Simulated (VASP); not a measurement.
Method: PBE GGA, VASP's PBE PAW potentials (set 64) (plane waves; VASP).

VASP ran on this input.

INCAR:
```
SYSTEM  =  PtF2
PREC  =  Accurate; ENCUT  =  400; LREAL  =  .FALSE.
LASPH  =  .TRUE.
EDIFF  =  1E-6; NELM  =  100; ALGO  =  Normal
LMAXMIX  =  6
ISMEAR  =  0; SIGMA  =  0.1
GGA  =  PE
ISIF  =  2
LWAVE  =  .FALSE.; LCHARG  =  .FALSE.
```

POSCAR:
```
PtF2
1
    2.7547410000     0.0000000000     0.0000000000
   -1.3773710000     2.3856760000     0.0000000000
    0.0000000000     0.0000000000     4.4439690000
Pt F
1 2
Direct
  0.0000000000   0.0000000000   0.0000000000
  0.3333330000   0.6666670000   0.2520000000
  0.6666670000   0.3333330000   0.7480000000
```

### KPOINTS
```
K-points
0
gamma
9 9 5
```

POTCAR, in this order: Pt F (PBE.64 set). Program: vasp_std.

The run wrote:

File OSZICAR:
```
       N       E                     dE             d eps       ncg     rms          rms(c)
DAV:   1     0.131085262398E+03    0.13109E+03   -0.12841E+04  1712   0.120E+03
DAV:   2    -0.329750147348E+01   -0.13438E+03   -0.13259E+03  1912   0.305E+02
DAV:   3    -0.679519202718E+01   -0.34977E+01   -0.34854E+01  1920   0.529E+01
DAV:   4    -0.681047654822E+01   -0.15285E-01   -0.15284E-01  1928   0.361E+00
DAV:   5    -0.681058635850E+01   -0.10981E-03   -0.10981E-03  1880   0.291E-01    0.529E+01
DAV:   6    -0.573468860723E+01    0.10759E+01   -0.40210E+00  1888   0.255E+01    0.345E+01
DAV:   7    -0.570656109400E+01    0.28128E-01   -0.77162E-01  1664   0.109E+01    0.602E+00
DAV:   8    -0.566598645109E+01    0.40575E-01   -0.10795E-01  1752   0.437E+00    0.487E-01
DAV:   9    -0.566540418110E+01    0.58227E-03   -0.11637E-02  1840   0.986E-01    0.305E-01
DAV:  10    -0.566527200668E+01    0.13217E-03   -0.11182E-03  1792   0.451E-01    0.144E-01
DAV:  11    -0.566524203079E+01    0.29976E-04   -0.14838E-04  1768   0.152E-01    0.323E-02
DAV:  12    -0.566524312571E+01   -0.10949E-05   -0.99849E-06  1728   0.333E-02    0.441E-03
DAV:  13    -0.566524305652E+01    0.69184E-07   -0.83725E-07  1288   0.930E-03
   1 F= -.56652431E+01 E0= -.56549273E+01  d E =-.206315E-01
```

### OUTCAR
```
------------------------ aborting loop because EDIFF is reached ----------------------------------------
  FORCE on cell =-STRESS in cart. coord.  units (eV):
  Direction    XX          YY          ZZ          XY          YZ          ZX
  --------------------------------------------------------------------------------------
  Total       25.3077844     25.3077910     19.7867656     -0.0000053      0.0000000      0.0000000
  in kB     1388.3579544   1388.3583189   1085.4807755     -0.0002910      0.0000000      0.0000000
  external PRESSURE =    1287.3990163 kB  Pullay stress =       0.0000000 kB
  volume of cell :       29.21
      direct lattice vectors                 reciprocal lattice vectors
     2.754741000  0.000000000  0.000000000     0.363010533  0.209584278  0.000000000
    -1.377371000  2.385676000  0.000000000     0.000000000  0.419168403  0.000000000
     0.000000000  0.000000000  4.443969000     0.000000000  0.000000000  0.225024072
 POSITION                                       TOTAL-FORCE (eV/Angst)
 -----------------------------------------------------------------------------------
      0.00000      0.00000      0.00000         0.000000      0.000000     -0.000000
     -0.00000      1.59045      1.11988        -0.000000      0.000000      9.156126
      1.37737      0.79522      3.32409         0.000000     -0.000000     -9.156126
 -----------------------------------------------------------------------------------
    total drift:                                0.000000      0.000000      0.000000
  FREE ENERGIE OF THE ION-ELECTRON SYSTEM (eV)
  ---------------------------------------------------
  free  energy   TOTEN  =        -5.6652430565 eV

  energy  without entropy=       -5.6446115267  energy(sigma->0) =       -5.65492729
```
(Selected blocks of OUTCAR.)

**OUTCAR**
```
 val. band max:        9.8438607586   @ k =   0.2222   0.0000   0.2000

 cond. band min:       9.8601283843   @ k =   0.3333   0.2222   0.0000


 Fermi energy:         9.8574620497

 k-point     1 :       0.0000    0.0000    0.0000
  band No.  band energies     occupation
      1     -19.1396      2.00000
      2     -17.8101      2.00000
      3      -2.8975      2.00000
      4      -1.2863      2.00000
      5      -1.2863      2.00000
      6       1.7274      2.00000
      7       1.7274      2.00000
      8       1.9501      2.00000
      9       5.3956      2.00000
     10       5.3957      2.00000
     11       6.0949      2.00000
     12       9.3275      2.00000
     13       9.4400      2.00000
     14       9.4400      2.00000
     15      15.7694      0.00000
     16      20.5820      0.00000

 k-point     2 :       0.1111    0.0000    0.0000
  band No.  band energies     occupation
      1     -19.0109      2.00000
      2     -17.8582      2.00000
      3      -2.6223      2.00000
      4      -1.3454      2.00000
      5      -1.1661      2.00000
      6       1.0034      2.00000
      7       1.4875      2.00000
      8       1.9443      2.00000
      9       5.3273      2.00000
     10       5.7076      2.00000
     11       6.1775      2.00000
     12       9.3232      2.00000
     13       9.5262      2.00000
     14      10.0797      0.00167
     15      16.6742      0.00000
     16      20.5804      0.00000

 k-point     3 :       0.2222    0.0000    0.0000
  band No.  band energies     occupation
      1     -18.6848      2.00000
      2     -17.9685      2.00000
      3      -2.0198      2.00000
      4      -1.2515      2.00000
      5      -0.9288      2.00000
      6      -0.4132      2.00000
      7       1.0887      2.00000
      8       1.7064      2.00000
      9       4.9998      2.00000
     10       6.3954      2.00000
     11       6.5664      2.00000
     12       9.3239      2.00000
     13       9.7717      1.77493
...
```

At this cut-off the stress carries a Pulay error, which pulls relaxed volumes low. Unless said otherwise, spin-orbit coupling is left out, though it shifts the bands of the heavy elements here.

The structure was generated: PtF2 was put into an ordered model structure, which need not be its known phase. The cell was not relaxed at this level and is strongly compressed, as the pressure and forces show. The run was not spin-polarised, though octahedral Pt(II), with its half-filled upper d levels, can carry a moment, so a magnetic state may lie lower. The state found here is a metal with partly filled bands: the printed band maximum and minimum are only the mesh levels on either side of the Fermi energy, not the edges of a gap.
